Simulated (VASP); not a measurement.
Input:

```xyz
2
Lattice="0.0000 2.5921 2.5921 2.5921 0.0000 2.5921 2.5921 2.5921 0.0000" Properties=species:S:1:pos:R:3 pbc="T T T"
Eu     0.0000     0.0000     0.0000
O      2.5921     2.5921     2.5921
```

Level of theory: vdW-DF2, VASP's PBE PAW potentials (set 64) (plane waves; VASP 6.6.1). Run with 520 eV cut-off, 9×9×9 Γ-centred mesh, Gaussian smearing of 0.050 eV, potentials Eu_2 O.

The 4f electrons are frozen in the core of the lanthanide potential, so 4f levels, which can set the real gap, and their magnetism are missing.

### Question
Give the stress tensor in GPa (positive for a compressed cell).

### Answer

```
-5.28   0.00   0.00
 0.00  -5.28   0.00
 0.00   0.00  -5.28
```
The pressure is its mean diagonal, -5.28 GPa.

The compound is EuO in the rock salt structure. This cell is one point of a volume scan, at 1.06 of the reference volume.
